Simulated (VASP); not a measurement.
Output of a VASP run:

File OSZICAR:
```
       N       E                     dE             d eps       ncg     rms          rms(c)
DAV:   1     0.513450438562E+01    0.51345E+01   -0.29296E+03   256   0.734E+02
DAV:   2    -0.915340137775E+01   -0.14288E+02   -0.13694E+02   360   0.656E+01
DAV:   3    -0.945767743899E+01   -0.30428E+00   -0.30428E+00   328   0.104E+01
DAV:   4    -0.945916676820E+01   -0.14893E-02   -0.14893E-02   400   0.896E-01
DAV:   5    -0.945916916216E+01   -0.23940E-05   -0.23939E-05   352   0.292E-02    0.352E+00
DAV:   6    -0.896506209653E+01    0.49411E+00   -0.12327E+00   272   0.464E+00    0.199E+00
DAV:   7    -0.889523630859E+01    0.69826E-01   -0.40451E-01   328   0.286E+00    0.923E-01
DAV:   8    -0.889517236077E+01    0.63948E-04   -0.10980E-02   264   0.776E-01    0.229E-01
DAV:   9    -0.889517210451E+01    0.25626E-06   -0.15269E-04   384   0.959E-02    0.158E-01
DAV:  10    -0.889525648613E+01   -0.84382E-04   -0.18876E-04   264   0.814E-02    0.655E-02
DAV:  11    -0.889525115247E+01    0.53337E-05   -0.79780E-06   304   0.151E-02    0.344E-02
DAV:  12    -0.889524960084E+01    0.15516E-05   -0.11801E-05   272   0.163E-02    0.490E-03
DAV:  13    -0.889524969902E+01   -0.98180E-07   -0.43248E-07   312   0.411E-03
   1 F= -.95338787E+01 E0= -.95338707E+01  d E =-.161470E-04
```

File OUTCAR:
```
------------------------ aborting loop because EDIFF is reached ----------------------------------------
 Edisp (eV)   -0.63863
  FORCE on cell =-STRESS in cart. coord.  units (eV):
  Direction    XX          YY          ZZ          XY          YZ          ZX
  --------------------------------------------------------------------------------------
  Total      -0.60930    -0.60930    -0.60930     0.00000     0.00000    -0.00000
  in kB     -15.29315   -15.29315   -15.29315     0.00000     0.00000    -0.00000
  external pressure =      -15.29 kB  Pullay stress =        0.00 kB
  volume of cell :       63.83
      direct lattice vectors                 reciprocal lattice vectors
     0.000000000  3.172042892  3.172042892    -0.157627125  0.157627125  0.157627125
     3.172042892  0.000000000  3.172042892     0.157627125 -0.157627125  0.157627125
     3.172042892  3.172042892  0.000000000     0.157627125  0.157627125 -0.157627125
  FREE ENERGIE OF THE ION-ELECTRON SYSTEM (eV)
  ---------------------------------------------------
  free  energy   TOTEN  =        -9.5338787483 eV

  energy  without entropy=       -9.5338626014  energy(sigma->0) =       -9.53387067
```
(Selected blocks of OUTCAR.)

File POSCAR:
```
Mg2Si
1
    0.0000000000     3.1720428919     3.1720428919
    3.1720428919     0.0000000000     3.1720428919
    3.1720428919     3.1720428919     0.0000000000
Mg Si
2 1
Direct
  0.2500000000   0.2500000000   0.2500000000
  0.7500000000   0.7500000000   0.7500000000
  0.0000000000   0.0000000000   0.0000000000
```

Write an INCAR and KPOINTS that could have produced this output.

One answer among several that fit: the input of the run itself, PBE GGA with D3 dispersion (zero damping), plane waves, VASP's PBE PAW potentials (set 64).

### KPOINTS
```
kpoints
0
G
6 6 6
0 0 0
```

### INCAR
```
ALGO  =  Normal
EDIFF  =  1E-7
ENCUT  =  520
GGA  =  PE
ISIF  =  2
ISMEAR  =  0
IVDW  =  11
LASPH  =  .TRUE.
LCHARG  =  .FALSE.
LREAL  =  .FALSE.
LWAVE  =  .FALSE.
NELM  =  100
PREC  =  Accurate
SIGMA  =  0.05
SYSTEM  =  Mg2Si
```

POTCAR, in this order: Mg Si (PBE.64 set). Program: vasp_std.

The compound is Mg2Si in the antifluorite structure. This cell is one point of a volume scan, at 1.03 of the reference volume.
